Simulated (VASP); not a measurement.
Method: PBE GGA, VASP's PBE PAW potentials (set 64) (plane waves; VASP 6.6.1).

VASP ran on this input.

### INCAR
```
ALGO = Fast
EDIFF = 1E-6
ENCUT = 400
GGA = PE
ISMEAR = 0
ISPIN = 2
ISYM = 0
LASPH = T
LCHARG = F
LHYPERFINE = T
LMAXMIX = 4
LORBIT = 11
LREAL = Auto
LWAVE = F
MAGMOM = 63*0.0317
NELECT = 566.0
NELM = 100
NELMIN = 4
NUPDOWN = 2
PREC = Normal
SIGMA = 0.05
SYSTEM = Cd31ClTe31
```

**POSCAR**
```
Cd31ClTe31
1
   13.2498873591     0.0000000000     0.0000000000
    0.0000000000    13.2498873591     0.0000000000
    0.0000000000     0.0000000000    13.2498873591
Cd Te Cl
31 31 1
Direct
  0.5057843805   0.0052503041   0.0052895438
  0.7417542720   0.2417718935   0.0030946729
  0.7417685415   0.0034413958   0.2414812036
  0.0003658297   0.0012702842   0.0013340622
  0.2552882223   0.2554365792   0.0039762513
  0.4907319262   0.4927541283   0.0038974156
  0.7478002547   0.7485685599   0.0013814604
  0.2559356520   0.0050768732   0.2556487619
  0.7519692525   0.5018445805   0.2488020310
  0.4908585580   0.0042319165   0.4923732579
  0.7518773594   0.2487477412   0.5017214357
  0.7475332889   0.0017063391   0.7483000347
  0.9984112467   0.4980346937   0.0012189388
  0.2505235432   0.7498999317   0.0008241147
  0.0011518804   0.2498989517   0.2499070421
  0.2536162885   0.4922413296   0.2412682931
  0.4995148697   0.7509156456   0.2497722811
  0.9984905758   0.0009913381   0.4978858789
  0.2539581186   0.2409774464   0.4922026054
  0.4984678721   0.5020065750   0.5021191038
  0.7489325468   0.7526432063   0.4987028458
  0.2505205853   0.0008223986   0.7498209756
  0.4996612998   0.2498776799   0.7512480159
  0.7487615549   0.4990424702   0.7520276806
  0.9999421799   0.7506000094   0.2498648273
  0.0023257131   0.4992659967   0.4989863147
  0.2510989466   0.7485366940   0.4974878901
  0.9996672894   0.2496673589   0.7499503497
  0.2513142695   0.4973857819   0.7487083364
  0.5001979313   0.7505393428   0.7500193336
  0.0003110301   0.7503439489   0.7501679561
  0.6127397966   0.1354124723   0.1351324783
  0.8708584225   0.3714796553   0.1251870193
  0.8708364270   0.1251702996   0.3714562490
  0.1266063664   0.1250466312   0.1249310704
  0.3844990947   0.3631226797   0.1341834282
  0.6216018565   0.6210344616   0.1255362414
  0.8734801865   0.8750488808   0.1249448650
  0.3854025987   0.1354348691   0.3624048953
  0.8748823750   0.6250413178   0.3761452830
  0.6213721592   0.1256055399   0.6209118137
  0.8747658035   0.3762718064   0.6245656124
  0.8735062923   0.1249190894   0.8748143079
  0.1244456647   0.6236070063   0.1249432950
  0.3748053477   0.8760047750   0.1245779392
  0.1267082701   0.3742684009   0.3744366486
  0.3750919854   0.6210618827   0.3714685085
  0.6237370577   0.8767010706   0.3744422384
  0.1244599190   0.1249017436   0.6233761075
  0.3751540132   0.3714088274   0.6212874605
  0.6260431105   0.6251170397   0.6247319748
  0.8745902530   0.8754502888   0.6248425631
  0.3749561409   0.1244117829   0.8759027328
  0.6238535059   0.3749125270   0.8765033872
  0.8746334585   0.6248860661   0.8752375082
  0.1254305145   0.8756239828   0.3741751035
  0.1255354532   0.6248042673   0.6248509273
  0.3747720906   0.8748865803   0.6233758757
  0.1249596698   0.3741738937   0.8752167564
  0.3748255387   0.6238681083   0.8744374038
  0.6241940334   0.8755571118   0.8754154467
  0.1249687169   0.8751846293   0.8751369200
  0.6449985978   0.3952869172   0.3952660237
```

### KPOINTS
```
Automatic mesh
0
Gamma
  1 1 1
0 0 0
```

POTCAR, in this order: Cd Te Cl (PBE.64 set). Program: vasp_gam. Read from the step before: WAVECAR.

Output of the run:

**OUTCAR**
```
 ion  position               nearest neighbor table
   1  0.506  0.005  0.005-  32 2.82  61 2.89  53 2.90  45 2.91
   2  0.742  0.242  0.003-  32 2.82  43 2.89  54 2.89  33 2.91
   3  0.742  0.003  0.241-  32 2.82  38 2.89  48 2.89  34 2.91
   4  0.000  0.001  0.001-  35 2.86  38 2.88  62 2.88  43 2.88
   5  0.255  0.255  0.004-  36 2.82  59 2.89  53 2.90  35 2.91
   6  0.491  0.493  0.004-  36 2.81  60 2.88  54 2.90  37 2.91
   7  0.748  0.749  0.001-  38 2.87  61 2.88  55 2.88  37 2.89
   8  0.256  0.005  0.256-  39 2.82  56 2.90  45 2.90  35 2.91
   9  0.752  0.502  0.249-  63 2.79  37 2.85  33 2.85  40 2.86
  10  0.491  0.004  0.492-  39 2.82  58 2.88  48 2.90  41 2.91
  11  0.752  0.249  0.502-  63 2.79  34 2.85  41 2.85  42 2.86
  12  0.748  0.002  0.748-  43 2.87  61 2.88  52 2.88  41 2.89
  13  0.998  0.498  0.001-  44 2.87  59 2.88  55 2.88  33 2.89
  14  0.251  0.750  0.001-  45 2.86  44 2.88  62 2.88  60 2.88
  15  0.001  0.250  0.250-  46 2.86  35 2.87  33 2.88  34 2.88
  16  0.254  0.492  0.241-  36 2.82  44 2.89  46 2.90  47 2.91
  17  0.500  0.751  0.250-  48 2.87  45 2.87  47 2.88  37 2.88
  18  0.998  0.001  0.498-  49 2.87  56 2.88  52 2.88  34 2.89
  19  0.254  0.241  0.492-  39 2.82  49 2.89  46 2.90  50 2.91
  20  0.498  0.502  0.502-  63 2.79  50 2.86  47 2.86  51 2.86
  21  0.749  0.753  0.499-  48 2.86  52 2.87  40 2.88  51 2.88
  22  0.251  0.001  0.750-  53 2.86  62 2.88  49 2.88  58 2.88
  23  0.500  0.250  0.751-  54 2.86  53 2.87  50 2.88  41 2.88
  24  0.749  0.499  0.752-  54 2.86  55 2.87  51 2.88  42 2.88
...
```

### OSZICAR
```
       N       E                     dE             d eps       ncg     rms          rms(c)
DAV:   1    -0.146805665007E+03   -0.14681E+03   -0.24958E-05  1504   0.118E-02    0.942E-03
RMM:   2    -0.146805664688E+03    0.31951E-06   -0.42889E-06  1107   0.432E-03    0.468E-03
RMM:   3    -0.146805664501E+03    0.18624E-06   -0.95899E-07   906   0.146E-03    0.256E-03
RMM:   4    -0.146805664479E+03    0.22577E-07   -0.24298E-07   723   0.713E-04
   1 F= -.14680566E+03 E0= -.14679021E+03  d E =-.309034E-01  mag=     2.0000
```

### OUTCAR
```
------------------------ aborting loop because EDIFF is reached ----------------------------------------
  FORCE on cell =-STRESS in cart. coord.  units (eV):
  Direction    XX          YY          ZZ          XY          YZ          ZX
  --------------------------------------------------------------------------------------
  Total        3.1076560      3.1013358      3.1207440      1.3562892      1.3419102      1.3036421
  in kB        2.1404592      2.1361061      2.1494739      0.9341709      0.9242671      0.8979091
  external PRESSURE =       2.1420131 kB  Pullay stress =       0.0000000 kB
  volume of cell :     2326.14
      direct lattice vectors                 reciprocal lattice vectors
    13.249887359  0.000000000  0.000000000     0.075472340  0.000000000  0.000000000
     0.000000000 13.249887359  0.000000000     0.000000000  0.075472340  0.000000000
     0.000000000  0.000000000 13.249887359     0.000000000  0.000000000  0.075472340
 POSITION                                       TOTAL-FORCE (eV/Angst)
 -----------------------------------------------------------------------------------
      6.70159      0.06957      0.07009        -0.008125      0.005641      0.006824
      9.82816      3.20345      0.04100         0.008449     -0.001551      0.008441
      9.82835      0.04560      3.19960         0.001269      0.005994      0.009035
      0.00485      0.01683      0.01768        -0.003292      0.001460     -0.006978
      3.38254      3.38451      0.05268         0.002146     -0.001064      0.006119
      6.50214      6.52894      0.05164         0.015392      0.013203     -0.005132
      9.90827      9.91845      0.01830         0.001817     -0.005098     -0.002795
      3.39112      0.06727      3.38732        -0.011481     -0.008230     -0.002894
      9.96351      6.64938      3.29660         0.008641      0.004950      0.021762
      6.50382      0.05607      6.52389         0.002333      0.000140      0.005068
      9.96229      3.29588      6.64775         0.003333      0.020420     -0.000776
      9.90473      0.02261      9.91489         0.001710     -0.001052      0.002195
     13.22884      6.59890      0.01615        -0.002791      0.001658     -0.007291
      3.31941      9.93609      0.01092        -0.005777     -0.001937     -0.014021
      0.01526      3.31113      3.31124        -0.004325     -0.009786     -0.009783
      3.36039      6.52214      3.19678         0.001483     -0.004363      0.000736
      6.61852      9.94955      3.30945         0.002126      0.001342      0.000463
     13.22989      0.01314      6.59693        -0.007818      0.007312      0.007185
      3.36492      3.19292      6.52163         0.000888      0.000619     -0.002702
      6.60464      6.65153      6.65302         0.017073     -0.007149     -0.007624
      9.92327      9.97244      6.60776         0.009608     -0.006683      0.014284
      3.31937      0.01090      9.93504        -0.007209     -0.014710     -0.003655
      6.62046      3.31085      9.95395        -0.000032     -0.006722     -0.009819
      9.92101      6.61226      9.96428         0.020506      0.005477     -0.002112
     13.24912      9.94537      3.31068         0.002020     -0.005870     -0.001090
      0.03082      6.61522      6.61151        -0.012132      0.008777      0.013923
      3.32703      9.91803      6.59166        -0.003531     -0.003164      0.002771
     13.24548      3.30806      9.93676        -0.003867      0.008008     -0.004079
      3.32989      6.59031      9.92030        -0.007660      0.001908     -0.006785
      6.62757      9.94456      9.93767        -0.011495      0.001254     -0.001855
      0.00412      9.94197      9.93964         0.002734      0.002373      0.004636
      8.11873      1.79420      1.79049         0.010106     -0.002498     -0.000443
     11.53878      4.92206      1.65871        -0.001029      0.000603      0.004070
     11.53848      1.65849      4.92175         0.002530      0.002510     -0.000081
      1.67752      1.65685      1.65532        -0.017012      0.000978      0.002321
      5.09457      4.81133      1.77792         0.002510     -0.003944      0.025999
      8.23615      8.22864      1.66334        -0.004159     -0.003217      0.003208
     11.57351     11.59430      1.65551        -0.001398     -0.000583     -0.016844
      5.10654      1.79450      4.80182         0.001468      0.013221      0.018349
     11.59209      8.28173      4.98388         0.004182      0.005513     -0.003944
      8.23311      1.66426      8.22701         0.002019      0.011529      0.000010
     11.59055      4.98556      8.27542         0.008450     -0.000723      0.010856
     11.57386      1.65516     11.59119        -0.004233     -0.011396      0.000944
      1.64889      8.26272      1.65548        -0.001674      0.001921     -0.009578
      4.96613     11.60696      1.65064         0.005668     -0.016084     -0.003417
      1.67887      4.95901      4.96124        -0.016817     -0.003386     -0.006083
      4.96993      8.22900      4.92192         0.009259     -0.012788      0.002614
      8.26445     11.61619      4.96132        -0.009797     -0.001900     -0.007149
      1.64908      1.65493      8.25966         0.005751     -0.009816     -0.000492
      4.97075      4.92113      8.23199         0.016350      0.001592     -0.020308
      8.29500      8.28273      8.27763        -0.004946      0.000752     -0.000582
     11.58822     11.59962      8.27909        -0.007510      0.006659     -0.009750
      4.96813      1.64844     11.60561         0.000227     -0.003317     -0.017594
      8.26599      4.96755     11.61357        -0.011611     -0.007467     -0.002936
     11.58879      8.27967     11.59680        -0.007174     -0.011418      0.005332
      1.66194     11.60192      4.95778         0.007654      0.006878     -0.011036
      1.66333      8.27859      8.27920         0.004819     -0.008213     -0.006634
      4.96569     11.59215      8.25966        -0.010344     -0.009651     -0.003821
      1.65570      4.95776     11.59652         0.002079      0.003916      0.002417
      4.96640      8.26618     11.58620        -0.009948      0.001033     -0.000314
      8.27050     11.60103     11.59916         0.001945      0.013709      0.010519
      1.65582     11.59610     11.59547        -0.001853      0.005269      0.004417
      8.54616      5.23751      5.23723         0.012496      0.017163      0.015899
 -----------------------------------------------------------------------------------
    total drift:                                0.029764      0.027518      0.021703
  FREE ENERGIE OF THE ION-ELECTRON SYSTEM (eV)
  ---------------------------------------------------
  free  energy   TOTEN  =      -146.8056644787 eV

  energy  without entropy=     -146.7747610960  energy(sigma->0) =     -146.79021279

 total charge

# of ion       s       p       d       tot
------------------------------------------
    1        0.465   0.280   9.528  10.273
    2        0.465   0.280   9.529  10.273
    3        0.465   0.280   9.529  10.273
    4        0.462   0.280   9.530  10.272
    5        0.464   0.280   9.528  10.273
    6        0.465   0.281   9.528  10.274
    7        0.463   0.277   9.530  10.270
    8        0.465   0.280   9.528  10.273
    9        0.457   0.248   9.541  10.246
   10        0.465   0.280   9.528  10.274
   11        0.457   0.248   9.541  10.247
   12        0.463   0.278   9.530  10.270
   13        0.463   0.278   9.530  10.270
   14        0.462   0.280   9.530  10.272
   15        0.462   0.282   9.529  10.274
   16        0.465   0.280   9.528  10.273
   17        0.463   0.283   9.529  10.276
   18        0.463   0.278   9.530  10.271
   19        0.465   0.279   9.529  10.273
   20        0.457   0.247   9.542  10.246
   21        0.463   0.283   9.530  10.275
...
```
(Selected blocks of OUTCAR.)

The cell is charged, with a uniform compensating background.  The supercell is sampled at Γ alone, which is coarse: total energies, pressure and levels can be off, energies of defects by several tenths of an eV.

The cell is a supercell with a defect, built from CdTe (zinc blende): Cl_Te-vac_Cd, charge -1. In this charge state the complex has a closed-shell ground state; NUPDOWN = 2 holds the cell in a triplet, so the energy, forces and moment are those of an excited state.
